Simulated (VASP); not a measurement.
# MnB4 (Cm) in VASP: single point with PBE

Aim: the single point of MnB4 with PBE.

Everything below comes from runs of VASP 6.6.1. Logs are shortened: lines on timing, memory, paths and dates and some standing lists are left out, and cuts for length are marked.

## Step 1: The cell of the first run

The typed cell holds 10 atoms: a = 3.797 Å, b = 3.797 Å, c = 5.182 Å, α = 90.02°, β = 90.02°, γ = 89.72°.

## Step 2: Single point, PBE

Input file INCAR:

```
PREC = Accurate
ENCUT = 500
EDIFF = 1E-6
ISMEAR = 0
SIGMA = 0.1
LREAL = False
LASPH = True
NELM = 120
ALGO = Normal
ISIF = 2
LWAVE = False
LCHARG = False
GGA = PE
NBANDS = 36
GGA_COMPAT = False
```

Input file KPOINTS:

```
Automatic mesh
0
Gamma
  4 4 4
```

Input file POSCAR:

```
MnB4
1.0
    2.6912349242     -2.6787598434      0.0478227201
    2.6912349242      2.6787598434      0.0478227201
   -0.0940926196      0.0000000000      5.1806886941
Mn B
2 8
Direct
    0.4977360272      0.4977360272      0.5998134810
   -0.0015366152     -0.0015366152      0.0998054963
    0.5152003466      0.1979712320      0.2020442388
    0.2983100220      0.9810879741      0.7020522468
    0.4816279838      0.7988208773     -0.0018070470
    1.0145195488      0.6973435636      0.4981826511
    0.7988208773      0.4816279838     -0.0018070470
    0.6973435636      1.0145195488      0.4981826511
    0.1979712320      0.5152003466      0.2020442388
    0.9810879741      0.2983100220      0.7020522468
```

Potentials or basis: VASP PAW PBE potentials, release 64 (Mn_pv, B).

Command:

```
> cat potpaw_PBE.64/Mn_pv/POTCAR potpaw_PBE.64/B/POTCAR > POTCAR
> mpirun -np 1 vasp_std > vasp.out
```

OUTCAR:

```text
PREC = Accurate
   ENCUT = 500
   EDIFF = 1E-6
   ISMEAR = 0
   LREAL = False
   LASPH = True
   NELM = 120
   ISIF = 2
   GGA = PE

 ion  position               nearest neighbor table
   1  0.498  0.498  0.600-   6 2.05   8 2.05   4 2.05  10 2.05   6 2.17   8 2.17   4 2.17  10 2.17
                             9 2.36   3 2.36   7 2.36   5 2.36
   2  0.998  0.998  0.100-   5 2.05   7 2.05   3 2.05   9 2.05   7 2.17   5 2.17   3 2.17   9 2.17
                             4 2.36  10 2.36   6 2.36   8 2.36
   3  0.515  0.198  0.202-   9 1.70   8 1.82   5 1.85   7 1.86   2 2.05   2 2.17   1 2.36
   4  0.298  0.981  0.702-  10 1.70   5 1.82   8 1.85   6 1.86   1 2.05   1 2.17   2 2.36
   5  0.482  0.799  0.998-   7 1.70   4 1.82   3 1.85   9 1.86   2 2.05   2 2.17   1 2.36
   6  0.015  0.697  0.498-   8 1.70   9 1.82  10 1.85   4 1.86   1 2.05   1 2.17   2 2.36
   7  0.799  0.482  0.998-   5 1.70  10 1.82   9 1.85   3 1.86   2 2.05   2 2.17   1 2.36
   8  0.697  0.015  0.498-   6 1.70   3 1.82   4 1.85  10 1.86   1 2.05   1 2.17   2 2.36
   9  0.198  0.515  0.202-   3 1.70   6 1.82   7 1.85   5 1.86   2 2.05   2 2.17   1 2.36
  10  0.981  0.298  0.702-   4 1.70   7 1.82   6 1.85   8 1.86   1 2.05   1 2.17   2 2.36

  LATTYP: Found a base centered monoclinic cell.
 ALAT       =     5.3833195817
 B/A-ratio  =     0.9952074376
 C/A-ratio  =     0.9625182025
 COS(beta)  =    -0.0003922519

  Lattice vectors:

 A1 = (   2.6912349242,  -2.6787598434,   0.0478227201)
 A2 = (   2.6912349242,   2.6787598434,   0.0478227201)
 A3 = (  -0.0940926196,   0.0000000000,   5.1806886941)

Analysis of symmetry for initial positions (statically):
=====================================================================
 Subroutine PRICEL returns:
 Original cell was already a primitive cell.

 Routine SETGRP: Setting up the symmetry group for a
 base centered monoclinic supercell.

 Subroutine GETGRP returns: Found  2 space group operations
 (whereof  2 operations were pure point group operations)
 out of a pool of  4 trial point group operations.

The static configuration has the point symmetry C_1h.

Analysis of symmetry for dynamics (positions and initial velocities):
=====================================================================
 Subroutine PRICEL returns:
 Original cell was already a primitive cell.

 Routine SETGRP: Setting up the symmetry group for a
 base centered monoclinic supercell.

 Subroutine GETGRP returns: Found  2 space group operations
 (whereof  2 operations were pure point group operations)
 out of a pool of  4 trial point group operations.

The dynamic configuration has the point symmetry C_1h.

 Subroutine INISYM returns: Found  2 space group operations
 (whereof  2 operations are pure point group operations),
 and found     1 'primitive' translations

----------------------------------------------------------------------------------------

                                     Primitive cell

  volume of cell :      74.7211

  direct lattice vectors                    reciprocal lattice vectors
     2.691234924 -2.678759843  0.047822720     0.185728373 -0.186653537  0.003373233
     2.691234924  2.678759843  0.047822720     0.185728373  0.186653537  0.003373233
    -0.094092620  0.000000000  5.180688694    -0.003428902  0.000000000  0.192962254

  length of vectors
     3.797471096  3.797471096  5.181543087     0.263336192  0.263336192  0.192992717

  position of ions in fractional coordinates (direct lattice)
     0.497736027  0.497736027  0.599813481
     0.998463385  0.998463385  0.099805496
     0.515200347  0.197971232  0.202044239
     0.298310022  0.981087974  0.702052247
     0.481627984  0.798820877  0.998192953
     0.014519549  0.697343564  0.498182651
     0.798820877  0.481627984  0.998192953
     0.697343564  0.014519549  0.498182651
     0.197971232  0.515200347  0.202044239
     0.981087974  0.298310022  0.702052247

  ion indices of the primitive-cell ions
   primitive index   ion index
                 1           1
                 2           2
                 3           3
                 4           4
                 5           5
                 6           6
                 7           7
                 8           8
                 9           9
                10          10

----------------------------------------------------------------------------------------

 KPOINTS: Automatic mesh

Automatic generation of k-mesh.
 Grid dimensions read from file:
 generate k-points for:    4    4    4

 Generating k-lattice:

  Cartesian coordinates                     Fractional coordinates (reciprocal lattice)
     0.046432093 -0.046663384  0.000843308     0.250000000  0.000000000  0.000000000
     0.046432093  0.046663384  0.000843308     0.000000000  0.250000000  0.000000000
    -0.000857225  0.000000000  0.048240563     0.000000000  0.000000000  0.250000000

  Length of vectors
     0.065834048  0.065834048  0.048248179

  Shift w.r.t. Gamma in fractional coordinates (k-lattice)
     0.000000000  0.000000000  0.000000000

 Subroutine IBZKPT returns following result:
 ===========================================

 Found     24 irreducible k-points:

 Following reciprocal coordinates:
            Coordinates               Weight
  0.000000  0.000000  0.000000      1.000000
  0.250000 -0.000000  0.000000      4.000000
  0.500000 -0.000000  0.000000      2.000000
  0.250000  0.250000  0.000000      2.000000
  0.500000  0.250000  0.000000      4.000000
 -0.250000  0.250000  0.000000      2.000000
[... 16 lines left out ...]
 -0.250000  0.250000  0.500000      2.000000
  0.500000  0.500000  0.500000      1.000000
   k-points           NKPTS =     24   k-points in BZ     NKDIM =     24   number of bands    NBANDS=     36
   number of dos      NEDOS =    301   number of ions     NIONS =     10
   total plane-waves  NPLWV =  31360
   dimension x,y,z NGX =    28 NGY =   28 NGZ =   40
   dimension x,y,z NGXF=    56 NGYF=   56 NGZF=   80
   ions per type =               2   8
   NGX,Y,Z   is equivalent  to a cutoff of  12.26, 12.26, 12.83 a.u.
   NGXF,Y,Z  is equivalent  to a cutoff of  24.52, 24.52, 25.67 a.u.
 SYSTEM =  unknown system
   PREC   = accura    normal or accurate (medium, high low for compatibility)
   ISTART =      0    job   : 0-new  1-cont  2-samecut
   ICHARG =      2    charge: 1-file 2-atom 10-const
   ISPIN  =      1    spin polarized calculation?
   LNONCOLLINEAR =      F non collinear calculations
   LSORBIT =      F    spin-orbit coupling
   LASPH  =      T    aspherical Exc in radial PAW
   ENCUT  =  500.0 eV  36.75 Ry    6.06 a.u.   6.92  6.92  9.45*2*pi/ulx,y,z
   NELM   =    120;   NELMIN=  2; NELMDL= -5     # of ELM steps
   EDIFF  = 0.1E-05   stopping-criterion for ELM
   LREAL  =      F    real-space projection
   EDIFFG = 0.1E-04   stopping-criterion for IOM
   NSW    =      0    number of steps for IOM
   IBRION =     -1    ionic relax: 0-MD 1-quasi-New 2-CG
   NFREE  =      0    steps in history (QN), initial steepest desc. (CG)
   ISIF   =      2    stress and relaxation
   ISYM   =      2    0-nonsym 1-usesym 2-fastsym
   POTIM  = 0.5000    time-step for ionic-motion
   TEBEG  =    0.0;   TEEND  =   0.0 temperature during run
   PSTRESS=    0.0 pullay stress
   NELECT =      50.0000    total number of electrons
   NUPDOWN=      -1.0000    fix difference up-down
   EMIN   =  10.00;   EMAX   =-10.00  energy-range for DOS
   EFERMI =   0.00;   METHOD = LEGACY
   ISMEAR =     0;   SIGMA  =   0.10  broadening in eV -4-tet -1-fermi 0-gaus
   EFERMI_NEDOS =   21; number of points for ismear=-14 and -15
   IALGO  =     38    algorithm
   IMIX   =      4    mixing-type and parameters
     AMIX     =   0.40;   BMIX     =  1.00
     AMIX_MAG =   1.60;   BMIX_MAG =  1.00
  volume/ion in A,a.u.               =       7.47        50.42
  Fermi-wavevector in a.u.,A,eV,Ry     =   1.431915  2.705926 27.897111  2.050380
  Thomas-Fermi vector in A             =   2.551599
   LORBIT       =      0    0 simple, 1 ext, 2 COOP (PROOUT), +10 PAW based schemes
   GGA     = PE    functional components
   LHFCALC =     F    Hartree Fock is set to
   AEXX    =    0.0000 exact exchange contribution
   IVDW    =     0    specifies the selected vdW correction
   LEPSILON=     F    determine dielectric tensor
   LRPA    =     F    only Hartree local field effects (RPA)
 non-spin polarized calculation
 Gauss-broadening in eV      SIGMA  =   0.10
  energy-cutoff  :      500.00
  volume of cell :       74.72
 maximum number of plane-waves:      1910
   NGX = 13   NGY = 13   NGZ = 19

 number of electron      50.0000006 magnetization

 Free energy of the ion-electron system (eV)
  ---------------------------------------------------
  ext. energy  EPLUGINS =         0.00000000
  ---------------------------------------------------
  free energy    TOTEN  =       -72.04468934 eV

  energy without entropy =      -72.01241115  energy(sigma->0) =      -72.02855024

 E-fermi :   7.8754     XC(G=0): -12.6996

 val. band max:        7.8666176439   @ k =  -0.2500   0.5000   0.2500
 cond. band min:       7.8843849235   @ k =   0.5000   0.5000   0.5000
 fundamental gap:      0.0177672795
 Fermi energy:         7.8753529924

 k-point     1 :       0.0000    0.0000    0.0000
  band No.  band energies     occupation
      1     -40.0683      2.00000
      2     -40.0633      2.00000
      3     -39.9847      2.00000
      4     -39.9834      2.00000
      5     -39.5575      2.00000
      6     -39.5531      2.00000
[... 28 lines left out ...]
     35      13.6628      0.00000
     36      15.3993      0.00000

 k-point     2 :       0.2500   -0.0000    0.0000
  band No.  band energies     occupation
      1     -40.0687      2.00000
      2     -40.0651      2.00000
      3     -39.9850      2.00000
      4     -39.9841      2.00000
      5     -39.5574      2.00000
      6     -39.5542      2.00000
[... 850 lines left out ...]
 k-point    24 :       0.5000    0.5000    0.5000
  band No.  band energies     occupation
      1     -40.0704      2.00000
      2     -40.0699      2.00000
      3     -39.9863      2.00000
      4     -39.9858      2.00000
      5     -39.5576      2.00000
      6     -39.5571      2.00000
[... 28 lines left out ...]
     35      15.6884      0.00000
     36      15.6908      0.00000

------------------------ aborting loop because EDIFF is reached ----------------------------------------

  FORCE on cell =-STRESS in cart. coord.  units (eV):
  Direction    XX          YY          ZZ          XY          YZ          ZX
  --------------------------------------------------------------------------------------
  -------------------------------------------------------------------------------------
  Total       -0.0171816      0.0294387     -0.0485574      0.0000000      0.0000000      0.0168917
  in kB       -0.3684107      0.6312270     -1.0411735      0.0000000      0.0000000      0.3621942
  external PRESSURE =      -0.2594524 kB  Pullay stress =       0.0000000 kB

 VOLUME and BASIS-vectors are now :
 -----------------------------------------------------------------------------
  energy-cutoff  :      500.00
  volume of cell :       74.72
      direct lattice vectors                 reciprocal lattice vectors
     2.691234924 -2.678759843  0.047822720     0.185728373 -0.186653537  0.003373233
     2.691234924  2.678759843  0.047822720     0.185728373  0.186653537  0.003373233
    -0.094092620  0.000000000  5.180688694    -0.003428902  0.000000000  0.192962254

 POSITION                                       TOTAL-FORCE (eV/Angst)
 -----------------------------------------------------------------------------------
      2.62261      0.00000      3.15505         0.002139     -0.000000      0.000728
      5.36481      0.00000      0.61256        -0.000593     -0.000000      0.001058
      1.90030     -0.84978      1.08083        -0.000746     -0.008446      0.001576
      3.37710      1.82900      3.69830        -0.000496     -0.008228      0.000494
      3.35207      0.84968      5.23256        -0.001585      0.008414     -0.001967
      1.86892      1.82912      2.61497         0.002054     -0.008386     -0.000996
      3.35207     -0.84968      5.23256        -0.001585     -0.008414     -0.001967
      1.86892     -1.82912      2.61497         0.002054      0.008386     -0.000996
      1.90030      0.84978      1.08083        -0.000746      0.008446      0.001576
      3.37710     -1.82900      3.69830        -0.000496      0.008228      0.000494
 -----------------------------------------------------------------------------------
    total drift:                                0.000575     -0.000000     -0.000255

  FREE ENERGIE OF THE ION-ELECTRON SYSTEM (eV)
  ---------------------------------------------------
  free  energy   TOTEN  =       -72.0446893356 eV

  energy  without entropy=      -72.0124111479  energy(sigma->0) =      -72.02855024
```

Wall time 1.9 min (1 thread of Intel Xeon 8259CL, shared host); peak memory 0.2 GiB.

Results:

| Property | Result |
| --- | --- |
| Free energy | -72.0447 eV |
| Pressure | 0.0 GPa |
| Largest force | 0.009 eV/Å |
| Band gap on the k mesh | zero (bands 25 and 26 overlap by 0.94 eV) |

Forces in eV/Å, atoms in the order of the input:
```
Mn   0.002  0.000  0.001
Mn  -0.001  0.000  0.001
B   -0.001 -0.008  0.002
B    0.000 -0.008  0.000
B   -0.002  0.008 -0.002
B    0.002 -0.008 -0.001
B   -0.002 -0.008 -0.002
B    0.002  0.008 -0.001
B   -0.001  0.008  0.002
B    0.000  0.008  0.000
```

Stress tensor (GPa, compression positive):
```
-0.04  0.00  0.04
 0.00  0.06  0.00
 0.04  0.00 -0.10
```

Caveat: the k points lie up to 0.41 Å⁻¹ apart, too coarse for converged energies and pressures of a metal; the run has no spin polarisation.
